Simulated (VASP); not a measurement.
These are LDA (Ceperley-Alder, Perdew-Zunger), VASP's LDA PAW potentials (set 64) (plane waves; VASP) values and carry that method's errors.

VASP ran on this input.

POSCAR:
```
TlCl
1.0
  3.2122180106   0.0000000000   0.0000000000
  0.0000000000   3.2122180106   0.0000000000
  0.0000000000   0.0000000000   3.2122180106
Tl Cl
1 1
Cart
  0.0000000000   0.0000000000   0.0000000000
  1.6061090053   1.6061090053   1.6061090053
```

**INCAR**
```
ALGO = Normal
EDIFF = 1E-6
EDIFFG = -0.02
ENCUT = 500
IBRION = 2
ISIF = 3
ISMEAR = 1
LASPH = .TRUE.
LCHARG = .FALSE.
LMAXMIX = 4
LREAL = .FALSE.
LWAVE = .FALSE.
NELM = 100
NSW = 40
PREC = Accurate
PSTRESS = 450
SIGMA = 0.1
SYSTEM = TlCl
```

**KPOINTS**
```
Automatic mesh
0
Gamma
11 11 11
0 0 0
```

POTCAR, in this order: Tl_d Cl (LDA.64 set). Program: vasp_std.

Output

OSZICAR:
```
       N       E                     dE             d eps       ncg     rms          rms(c)
DAV:   1     0.991698955319E+02    0.99170E+02   -0.10719E+04  1664   0.131E+03
DAV:   2    -0.289180055976E+01   -0.10206E+03   -0.99833E+02  1954   0.276E+02
DAV:   3    -0.555002227120E+01   -0.26582E+01   -0.26560E+01  1808   0.425E+01
DAV:   4    -0.556479591004E+01   -0.14774E-01   -0.14773E-01  1910   0.370E+00
DAV:   5    -0.556494307820E+01   -0.14717E-03   -0.14717E-03  1784   0.350E-01    0.136E+01
DAV:   6    -0.540166568299E+01    0.16328E+00   -0.33459E-01  1688   0.539E+00    0.840E+00
DAV:   7    -0.539169262983E+01    0.99731E-02   -0.10550E-01  1802   0.261E+00    0.192E+00
DAV:   8    -0.538869363302E+01    0.29990E-02   -0.18793E-02  1652   0.128E+00    0.152E-01
DAV:   9    -0.538872419817E+01   -0.30565E-04   -0.90648E-04  1748   0.281E-01    0.676E-02
DAV:  10    -0.538871281456E+01    0.11384E-04   -0.10510E-04  1726   0.110E-01    0.172E-02
DAV:  11    -0.538871177789E+01    0.10367E-05   -0.13484E-05  1760   0.323E-02    0.844E-03
DAV:  12    -0.538871172107E+01    0.56820E-07   -0.14273E-06   940   0.115E-02
   1 F= 0.39205871E+01 E0= 0.39207470E+01  d E =0.392059E+01
       N       E                     dE             d eps       ncg     rms          rms(c)
DAV:   1    -0.532204334612E+01    0.66668E-01   -0.23614E-01  1580   0.508E+00    0.686E-01
DAV:   2    -0.531144548558E+01    0.10598E-01   -0.20183E-02  1586   0.155E+00    0.297E-01
DAV:   3    -0.530978992723E+01    0.16556E-02   -0.58830E-03  1598   0.830E-01    0.198E-01
DAV:   4    -0.530976502986E+01    0.24897E-04   -0.19265E-04  1754   0.127E-01    0.328E-02
DAV:   5    -0.530976243772E+01    0.25921E-05   -0.17772E-05  1808   0.516E-02    0.816E-03
DAV:   6    -0.530976243364E+01    0.40734E-08   -0.92594E-07   900   0.934E-03
   2 F= 0.39212019E+01 E0= 0.39213680E+01  d E =0.614812E-03
       N       E                     dE             d eps       ncg     rms          rms(c)
DAV:   1    -0.537047553583E+01   -0.60713E-01   -0.11298E-01  1574   0.353E+00    0.471E-01
DAV:   2    -0.536543645255E+01    0.50391E-02   -0.95095E-03  1574   0.105E+00    0.206E-01
DAV:   3    -0.536463891514E+01    0.79754E-03   -0.28286E-03  1598   0.572E-01    0.141E-01
DAV:   4    -0.536462666789E+01    0.12247E-04   -0.89965E-05  1754   0.867E-02    0.252E-02
DAV:   5    -0.536462510386E+01    0.15640E-05   -0.93917E-06  1772   0.374E-02    0.519E-03
DAV:   6    -0.536462508655E+01    0.17317E-07   -0.44497E-07   820   0.658E-03
   3 F= 0.39204307E+01 E0= 0.39205929E+01  d E =-.156327E-03
```

File OUTCAR:
```
------------------------ aborting loop because EDIFF is reached ----------------------------------------
  FORCE on cell =-STRESS in cart. coord.  units (eV):
  Direction    XX          YY          ZZ          XY          YZ          ZX
  --------------------------------------------------------------------------------------
  Total        9.2856489      9.2856489      9.2856489      0.0000000     -0.0000000      0.0000000
  in kB      450.0287447    450.0287447    450.0287447      0.0000000     -0.0000000      0.0000000
  external PRESSURE =       0.0287447 kB  Pullay stress =     450.0000000 kB
  volume of cell :       33.06
      direct lattice vectors                 reciprocal lattice vectors
     3.209427203  0.000000000 -0.000000000     0.311582079  0.000000000 -0.000000000
     0.000000000  3.209427203  0.000000000    -0.000000000  0.311582079 -0.000000000
     0.000000000  0.000000000  3.209427203     0.000000000 -0.000000000  0.311582079
  FREE ENERGIE OF THE ION-ELECTRON SYSTEM (eV)
  ---------------------------------------------------
  free  energy   TOTEN  =        -5.3646250865 eV

  energy  without entropy=       -5.3641385357  energy(sigma->0) =       -5.36446290
  enthalpy is  TOTEN    =         3.9204307468 eV   P V=        9.2850558333

 reached required accuracy - stopping structural energy minimisation
```
(Selected blocks of OUTCAR.)

CONTCAR:
```
TlCl
   1.00000000000000
     3.2094272033537568    0.0000000000000000   -0.0000000000000000
     0.0000000000000000    3.2094272033537568    0.0000000000000000
     0.0000000000000000    0.0000000000000000    3.2094272033537568
  Tl              Cl
     1     1
Direct
     0.0000000000000000    0.0000000000000000    0.0000000000000000
     0.5000000000000000    0.5000000000000000    0.5000000000000000
```

The compound is TlCl in the CsCl type structure. This run relaxes it under an external pressure of 45 GPa. Symmetry was kept, so distortions that lower it aren't found.
